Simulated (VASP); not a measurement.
Method: PBE GGA, VASP's PBE PAW potentials (set 64) (plane waves; VASP).

A VASP calculation is set up with these files.

**INCAR**
```
SYSTEM = Rh
PREC = Accurate; ENCUT = 400; LREAL = .FALSE.
LASPH = .TRUE.; KSPACING = 0.6; KGAMMA = .FALSE.
EDIFF = 1E-6; NELM = 100; ALGO = Normal
LMAXMIX = 4
ISMEAR = 1; SIGMA = 0.1
GGA = PE
ISIF = 2
LWAVE = .FALSE.; LCHARG = .FALSE.
```

### POSCAR
```
Rh
1
    0.0000000000     1.9285270000     1.8847810000
    1.8717380000     0.0000000000     1.8847810000
    1.8717380000     1.9285270000     0.0000000000
Rh
1
Direct
  0.0000000000   0.0000000000   0.0000000000
```

POTCAR, in this order: Rh_pv (PBE.64 set). Program: vasp_std.

What VASP printed:

OUTCAR:
```
 ion  position               nearest neighbor table
   1  0.000  0.000  0.000-
  LATTYP: Found a face centered orthorhombic cell.
 ALAT       =     3.7434760000
 B/A-ratio  =     1.0069683898
 C/A-ratio  =     1.0303402506
 Subroutine PRICEL returns:
 Original cell was already a primitive cell.
 Subroutine GETGRP returns: Found  8 space group operations
The static configuration has the point symmetry D_2h.
The dynamic configuration has the point symmetry D_2h.
 Subroutine INISYM returns: Found  8 space group operations
 Subroutine IBZKPT returns following result:
 Found     27 irreducible k-points:

 Following reciprocal coordinates:
            Coordinates               Weight
  0.000000  0.000000  0.000000      1.000000
  0.200000  0.000000  0.000000      8.000000
  0.400000  0.000000 -0.000000      8.000000
  0.200000  0.200000  0.000000      2.000000
  0.400000  0.200000 -0.000000      8.000000
 -0.400000  0.200000 -0.000000      8.000000
 -0.200000  0.200000 -0.000000      4.000000
  0.400000  0.400000  0.000000      2.000000
 -0.400000  0.400000  0.000000      4.000000
  0.200000  0.000000  0.200000      2.000000
  0.400000  0.000000  0.200000      8.000000
 -0.400000 -0.000000  0.200000      8.000000
 -0.200000 -0.000000  0.200000      4.000000
  0.000000  0.200000  0.200000      2.000000
  0.400000  0.200000  0.200000      4.000000
 -0.400000  0.200000  0.200000      8.000000
 -0.200000  0.200000  0.200000      8.000000
 -0.400000  0.400000  0.200000      4.000000
 -0.200000  0.400000  0.200000      4.000000
  0.400000 -0.400000  0.200000      4.000000
  0.400000 -0.200000  0.200000      4.000000
  0.400000  0.000000  0.400000      2.000000
 -0.400000 -0.000000  0.400000      4.000000
 -0.400000  0.200000  0.400000      4.000000
 -0.200000  0.200000  0.400000      4.000000
  0.000000  0.400000  0.400000      2.000000
 -0.200000  0.400000  0.400000      4.000000
   k-points           NKPTS =     27   k-points in BZ     NKDIM =     27   number of bands    NBANDS=     11
   number of dos      NEDOS =    301   number of ions     NIONS =      1
   total plane-waves  NPLWV =   5832
   dimension x,y,z NGX =    18 NGY =   18 NGZ =   18
   dimension x,y,z NGXF=    36 NGYF=   36 NGZF=   36
   ions per type =               1
   PREC   = accura    normal or accurate (medium, high low for compatibility)
   ISTART =      0    job   : 0-new  1-cont  2-samecut
   ICHARG =      2    charge: 1-file 2-atom 10-const
   ISPIN  =      1    spin polarized calculation?
   LNONCOLLINEAR =      F non collinear calculations
   LSORBIT =      F    spin-orbit coupling
   INIWAV =      1    electr: 0-lowe 1-rand  2-diag
   ENCUT  =  400.0 eV  29.40 Ry    5.42 a.u.   4.40  4.33  4.38*2*pi/ulx,y,z
   NELM   =    100;   NELMIN=  2; NELMDL= -5     # of ELM steps
   EDIFF  = 0.1E-05   stopping-criterion for ELM
   LREAL  =      F    real-space projection
   NLSPLINE    = F    spline interpolate recip. space projectors
   LMAXMIX     =    4 max onsite mixed and CHGCAR
   VOSKOWN=      0    Vosko Wilk Nusair interpolation
   EDIFFG = 0.1E-04   stopping-criterion for IOM
   NSW    =      0    number of steps for IOM
   NBLOCK =      1;   KBLOCK =      1    inner block; outer block
   IBRION =     -1    ionic relax: 0-MD 1-quasi-New 2-CG
   NFREE  =      0    steps in history (QN), initial steepest desc. (CG)
   ISIF   =      2    stress and relaxation
   ISYM   =      2    0-nonsym 1-usesym 2-fastsym
   TEIN   =    0.0    initial temperature
   TEBEG  =    0.0;   TEEND  =   0.0 temperature during run
   SMASS  =  -3.00    Nose mass-parameter (am)
   PSTRESS=    0.0 pullay stress
...
```

File OSZICAR:
```
       N       E                     dE             d eps       ncg     rms          rms(c)
DAV:   1     0.933640523312E+02    0.93364E+02   -0.80721E+03   597   0.120E+03
DAV:   2    -0.637820442266E+01   -0.99742E+02   -0.95619E+02   618   0.343E+02
DAV:   3    -0.753911038771E+01   -0.11609E+01   -0.11580E+01   675   0.428E+01
DAV:   4    -0.754552117059E+01   -0.64108E-02   -0.64101E-02   666   0.330E+00
DAV:   5    -0.754561710087E+01   -0.95930E-04   -0.95928E-04   654   0.380E-01    0.108E+01
DAV:   6    -0.711119756807E+01    0.43442E+00   -0.11364E+00   609   0.149E+01    0.408E+00
DAV:   7    -0.709162749960E+01    0.19570E-01   -0.23552E-02   681   0.203E+00    0.185E+00
DAV:   8    -0.708787960035E+01    0.37479E-02   -0.26040E-03   621   0.806E-01    0.160E-01
DAV:   9    -0.708781648252E+01    0.63118E-04   -0.53686E-05   705   0.104E-01    0.223E-02
DAV:  10    -0.708782103322E+01   -0.45507E-05   -0.28914E-06   614   0.248E-02    0.260E-03
DAV:  11    -0.708782069297E+01    0.34025E-06   -0.10290E-07   366   0.447E-03
   1 F= -.70878207E+01 E0= -.70885450E+01  d E =0.217287E-02
```

File OUTCAR:
```
------------------------ aborting loop because EDIFF is reached ----------------------------------------
  FORCE on cell =-STRESS in cart. coord.  units (eV):
  Direction    XX          YY          ZZ          XY          YZ          ZX
  --------------------------------------------------------------------------------------
  Total        1.0537615      0.5597842      0.9757762      0.0000000      0.0000000      0.0000000
  in kB      124.0769900     65.9127683    114.8944672      0.0000000      0.0000000      0.0000000
  external PRESSURE =     101.6280752 kB  Pullay stress =       0.0000000 kB
  volume of cell :       13.61
      direct lattice vectors                 reciprocal lattice vectors
     0.000000000  1.928527000  1.884781000    -0.267131404  0.259265232  0.265282810
     1.871738000  0.000000000  1.884781000     0.267131404 -0.259265232  0.265282810
     1.871738000  1.928527000  0.000000000     0.267131404  0.259265232 -0.265282810
 POSITION                                       TOTAL-FORCE (eV/Angst)
 -----------------------------------------------------------------------------------
      0.00000      0.00000      0.00000         0.000000      0.000000      0.000000
 -----------------------------------------------------------------------------------
    total drift:                                0.000000     -0.000000      0.000000
  FREE ENERGIE OF THE ION-ELECTRON SYSTEM (eV)
  ---------------------------------------------------
  free  energy   TOTEN  =        -7.0878206930 eV

  energy  without entropy=       -7.0899935594  energy(sigma->0) =       -7.08854498
```
(Selected blocks of OUTCAR.)

The crystal is fcc Rh with its cell strained to face-centred orthorhombic. The cell was not relaxed at this level, and its one atom sits on a lattice site. The run is one of a series of settings (KGAMMA = .FALSE., KSPACING = 0.6, KPOINTS file removed against the base run), some of them coarse on purpose.
